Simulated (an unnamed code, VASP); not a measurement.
# One calculation of TePdSe2O, two programs

```
Te Pd Se O
1.0
     5.11866    0.00000    0.00000
     0.00000    5.11866    0.00000
     0.00000    0.00000    3.82353
Te Pd Se O
1 1 2 1
Direct
  0.00000 0.00000 0.00000
  0.50000 0.50000 0.50000
  0.00000 0.50000 0.50000
  0.50000 0.00000 0.50000
  0.50000 0.50000 0.00000
```

Change from the starting cell: species swapped into the BaNbNO2 type (P4/mmm, No. 123).

Alike in both runs: task relaxation of cell and atoms; functional PBE; k mesh 8 × 8 × 10; occupations gaussian, width 0.1 eV; no spin polarisation.

|  | VASP | unnamed code |
| --- | --- | --- |
| version | VASP 6.6.1 | unnamed code |
| potentials or method | VASP PAW PBE potentials, release 64 (Te, Pd, Se, O) | scalar-relativistic, plane waves, PAW |
| plane-wave cutoff (eV) | 600 | 420 |
| valence electrons in the cell | 34 | 72 |

```tsv
	VASP	unnamed code	unnamed code less VASP
gap on the k mesh at the Fermi level, each at its own relaxed structure (eV)	none	none	-
relaxed volume (Å³/atom)	20.00	20.04	+0.035
relaxed cell length with the largest relative difference (Å)	5.112	5.116	+0.0043
```

A gap of «none» marks a metal or a gap that the smearing closes. The two sets of potentials don't hold the same shells in valence.

Spin-orbit coupling is left out, which matters for the levels of Te.

Time and hardware:

- unnamed code: 105 s of wall time on 1 thread of an Arm Neoverse V1, started by `dft run input.yaml --threads 1 --pin off --max-ram 2048MiB --backend cpu --events-out ev --progress --plain --runs-dir out`.

Each run was timed once on a shared host, so it is rough. The unnamed code's time covers its whole relaxation, of 4 steps. The unnamed code was a development build. These times show the scale of the cost.
